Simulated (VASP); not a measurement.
A 71-atom supercell of SiC (4h) holds Si vacancy in charge state -1. It is relaxed twice, with the total moment held at 1 and at 3 μB. These are PBE GGA, VASP's PBE PAW potentials (set 64) (plane waves; VASP) values and carry that method's errors. Settings: PREC = Normal, LREAL = Auto, ISYM = 0, NELECT = 285.0, EDIFF = 1E-5, 400 eV cut-off, 1×1×1 Γ-centred mesh, Gaussian smearing of 0.050 eV, potentials Si C.

The cell is charged, with a uniform compensating background. The supercell is sampled at Γ alone, which is coarse: total energies, pressure and levels can be off, energies of defects by several tenths of an eV.

Task: Which spin state lies lower, and by how much?

Result: The state with 3 μB lies lower, by 0.12 eV.

The cell is a supercell with a defect, built from SiC (4h).
